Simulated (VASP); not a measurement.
MoS2 (2H layered) is relaxed at rising pressure, each step from the one before. Symmetry mostly holds the structure type, and other phases were not tried. The mesh follows the cell, and a change of mesh leaves a small step in the series.

Here is the system:

```xyz
6
Lattice="1.5927 -2.7586 0.0000 1.5927 2.7586 0.0000 0.0000 0.0000 14.0902" Properties=species:S:1:pos:R:3 pbc="T T T"
Mo     1.5927     0.9195     3.5225
Mo     1.5927    -0.9195    10.5676
S      1.5927     0.9195    12.1296
S      1.5927    -0.9195     5.0845
S      1.5927    -0.9195     1.9606
S      1.5927     0.9195     9.0057
```

Computed with PBE GGA, VASP's PBE PAW potentials (set 64) (plane waves; VASP). Run with 500 eV cut-off, 8×8×2 Γ-centred mesh, Gaussian smearing of 0.050 eV (at 45 GPa first-order Methfessel–Paxton smearing of 0.1 eV), potentials Mo_sv S.

Without a dispersion term in the relaxation, distances and binding between the weakly bound layers, chains or molecules are unreliable, and so is what depends on them.

```json
[
 {"P (GPa)": "0", "V (Å³/atom)": "20.64", "H − H(0) (eV/atom)": "0.000", "space group": "P6_3/mmc", "k-mesh": "8×8×2"},
 {"P (GPa)": "5", "V (Å³/atom)": "…", "H − H(0) (eV/atom)": "…", "space group": "P6_3/mmc", "k-mesh": "8×8×2"},
 {"P (GPa)": "10", "V (Å³/atom)": "16.08", "H − H(0) (eV/atom)": "1.084", "space group": "P6_3/mmc", "k-mesh": "8×8×2"},
 {"P (GPa)": "20", "V (Å³/atom)": "14.88", "H − H(0) (eV/atom)": "2.048", "space group": "P6_3/mmc", "k-mesh": "8×8×2"},
 {"P (GPa)": "30", "V (Å³/atom)": "…", "H − H(0) (eV/atom)": "…", "space group": "P6_3/mmc", "k-mesh": "9×9×2"},
 {"P (GPa)": "45", "V (Å³/atom)": "13.14", "H − H(0) (eV/atom)": "4.222", "space group": "P6_3/mmc", "k-mesh": "12×12×3"}
]
```

Question: Fill in the missing entries.

Answer: 
- 30, V (Å³/atom): 14.07
- 30, H − H(0) (eV/atom): 2.951
- 5, V (Å³/atom): 17.07
- 5, H − H(0) (eV/atom): 0.568

Pressures at which the relaxation failed are left out.

The compound is MoS2 in the 2H layered structure.
